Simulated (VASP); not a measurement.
Computed with r2SCAN meta-GGA, VASP's PBE PAW potentials (set 64) (plane waves; VASP).

VASP input:

**INCAR**
```
# general
SYSTEM  = Se
PREC    = Accurate
ENCUT   = 400
LREAL   = F   # projection in real space or not
LASPH   = T

# electronic loop
EDIFF   = 1E-7   # SCF stop (eV)
NELM    = 100   # most electronic steps
ALGO    = Normal
LMAXMIX = 4
LMIXTAU = T

# smearing
ISMEAR  = -5   # tetrahedra, Bloechl

# functional
METAGGA = R2SCAN

# ions
ISIF    = 2   # forces and stress, cell fixed

# output
LWAVE   = F
LCHARG  = F
LORBIT  = 11   # lm-projected
NEDOS   = 601   # DOS grid
```

KPOINTS_OPT:
```
k-points along high-symmetry lines
8
Line-mode
Reciprocal
  0.000000   0.000000   0.000000 ! GAMMA
  0.500000   0.500000   0.500000 ! T

  0.500000   0.500000   0.500000 ! T
  0.768710   0.231290   0.500000 ! H_2

  0.500000  -0.231290   0.231290 ! H_0
  0.500000   0.000000   0.000000 ! L

  0.500000   0.000000   0.000000 ! L
  0.000000   0.000000   0.000000 ! GAMMA

  0.000000   0.000000   0.000000 ! GAMMA
  0.365645  -0.365645   0.000000 ! S_0

  0.634355   0.000000   0.365645 ! S_2
  0.500000   0.000000   0.500000 ! F

  0.500000   0.000000   0.500000 ! F
  0.000000   0.000000   0.000000 ! GAMMA
```

KPOINTS:
```
Automatic mesh
0
Gamma
13 13 13
0 0 0
```

**POSCAR**
```
Se
1
    1.9818231915     1.1442061410     3.2782744318
   -1.9818231915     1.1442061410     3.2782744318
    0.0000000000    -2.2884133624     3.2782744220
Se
2
Direct
  0.2499899637   0.2499899637   0.2499899645
  0.7500100363   0.7500100363   0.7500100355
```

POTCAR, in this order: Se (PBE.64 set). Program: vasp_std.

Output of the run:

**OSZICAR**
```
       N       E                     dE             d eps       ncg     rms          rms(c)
DAV:   1     0.230712959728E+02    0.23071E+02   -0.47714E+03  4628   0.852E+02
DAV:   2    -0.285837856149E+02   -0.51655E+02   -0.49608E+02  7202   0.146E+02
DAV:   3    -0.306239565496E+02   -0.20402E+01   -0.20177E+01  5484   0.337E+01
DAV:   4    -0.306357211759E+02   -0.11765E-01   -0.11727E-01  5412   0.288E+00
DAV:   5    -0.306357869271E+02   -0.65751E-04   -0.65494E-04  5386   0.200E-01    0.535E+00
DAV:   6    -0.280017398536E+02    0.26340E+01   -0.31698E-01  4786   0.547E+00    0.360E+00
DAV:   7    -0.280794146533E+02   -0.77675E-01   -0.21318E-01  4718   0.488E+00    0.109E+00
DAV:   8    -0.280774845775E+02    0.19301E-02   -0.21065E-01  4718   0.453E+00    0.311E-01
DAV:   9    -0.281027341194E+02   -0.25250E-01   -0.13466E-02  4962   0.124E+00    0.987E-02
DAV:  10    -0.281025611522E+02    0.17297E-03   -0.11618E-04  5334   0.116E-01    0.733E-02
DAV:  11    -0.281039070315E+02   -0.13459E-02   -0.35488E-04  4818   0.189E-01    0.524E-02
DAV:  12    -0.281046409609E+02   -0.73393E-03   -0.14403E-04  4816   0.143E-01    0.229E-02
DAV:  13    -0.281046321013E+02    0.88596E-05   -0.41090E-06  5358   0.191E-02    0.251E-02
DAV:  14    -0.281046294048E+02    0.26966E-05   -0.37962E-07  5148   0.597E-03    0.209E-02
DAV:  15    -0.281046499059E+02   -0.20501E-04   -0.33274E-06  4766   0.208E-02    0.430E-03
DAV:  16    -0.281046503212E+02   -0.41532E-06   -0.93644E-08  2834   0.327E-03    0.476E-03
DAV:  17    -0.281046503882E+02   -0.66987E-07   -0.10606E-07  2612   0.297E-03
   1 F= -.28104650E+02 E0= -.28104650E+02  d E =0.000000E+00
       N       E                     dE             ncg
```

**OUTCAR**
```
------------------------ aborting loop because EDIFF is reached ----------------------------------------
  FORCE on cell =-STRESS in cart. coord.  units (eV):
  Direction    XX          YY          ZZ          XY          YZ          ZX
  --------------------------------------------------------------------------------------
  Total       -0.0644983     -0.0644984     -0.1160386     -0.0000000      0.0000000      0.0000000
  in kB       -2.3168247     -2.3168261     -4.1681861     -0.0000000      0.0000005      0.0000000
  external PRESSURE =      -2.9339456 kB  Pullay stress =       0.0000000 kB
  volume of cell :       44.60
      direct lattice vectors                 reciprocal lattice vectors
     1.981823191  1.144206141  3.278274432     0.252292940  0.145661352  0.101679525
    -1.981823191  1.144206141  3.278274432    -0.252292940  0.145661352  0.101679525
     0.000000000 -2.288413362  3.278274422     0.000000000 -0.291322706  0.101679477
 POSITION                                       TOTAL-FORCE (eV/Angst)
 -----------------------------------------------------------------------------------
      0.00000     -0.00000      2.45861         0.000000     -0.000000      0.001276
      0.00000     -0.00000      7.37622         0.000000      0.000000     -0.001276
 -----------------------------------------------------------------------------------
    total drift:                                0.000000      0.000000     -0.000000
  FREE ENERGIE OF THE ION-ELECTRON SYSTEM (eV)
  ---------------------------------------------------
  free  energy   TOTEN  =       -28.1046503882 eV

  energy  without entropy=      -28.1046503882  energy(sigma->0) =      -28.10465039

 total charge

# of ion       s       p       d       tot
------------------------------------------
    1        1.542   2.099   0.055   3.696
    2        1.542   2.099   0.055   3.696
--------------------------------------------------
tot          3.084   4.199   0.110   7.392
```
(Selected blocks of OUTCAR.)

**OUTCAR**
```
 val. band max:        4.8753298796   @ k =   0.3077   0.3077   0.2308

 cond. band min:       4.4759611723   @ k =   0.3846   0.3846   0.3077


 Fermi energy:         4.6699360491

 k-point     1 :       0.0000    0.0000    0.0000
  band No.  band energies     occupation
      1     -12.2183      2.00000
      2      -5.4146      2.00000
      3       0.9429      2.00000
      4       1.0863      2.00000
      5       1.0863      2.00000
      6       6.1058      0.00000
      7       6.1058      0.00000
      8       6.1823      0.00000
      9      10.8324      0.00000
     10      11.0155      0.00000

 k-point     2 :       0.0769    0.0000    0.0000
  band No.  band energies     occupation
      1     -12.1504      2.00000
      2      -5.5833      2.00000
      3       0.9715      2.00000
      4       1.1056      2.00000
      5       1.1503      2.00000
      6       5.8687     -0.07048
      7       5.8918      0.00000
      8       5.9470      0.00000
      9      10.9251      0.00000
     10      11.0246      0.00000

 k-point     3 :       0.1538    0.0000    0.0000
  band No.  band energies     occupation
      1     -11.9481      2.00000
      2      -6.0492      2.00000
      3       1.0481      2.00000
      4       1.1677      2.00000
      5       1.3268      2.00000
      6       5.2842      0.21127
      7       5.3139     -0.04876
      8       5.4082      0.00000
      9      10.9650      0.00000
     10      11.4304      0.00000

 k-point     4 :       0.2308    0.0000    0.0000
  band No.  band energies     occupation
      1     -11.6146      2.00000
      2      -6.7221      2.00000
      3       1.1788      2.00000
      4       1.2847      2.00000
      5       1.5687      2.00000
      6       4.5609      1.88743
      7       4.5741      1.21696
      8       4.7560      0.11226
      9      11.2306      0.00000
     10      12.1363      0.00000

 k-point     5 :       0.3077    0.0000    0.0000
...
```

For a metal the tetrahedron method with Blöchl corrections gives inexact stress and forces.

The structure was generated: Se was put into the A7 type (R-3m), which need not be its known phase. It was relaxed first, which changed the volume by +20 % and took away the A7 distortion: with the atoms at 0.25 and 0.75 along the cell's diagonal, each has six equally near neighbours, as in a slightly strained simple cubic lattice (β-Po type). The results are for this hypothetical structure, not for A7 or for selenium's chain phase.
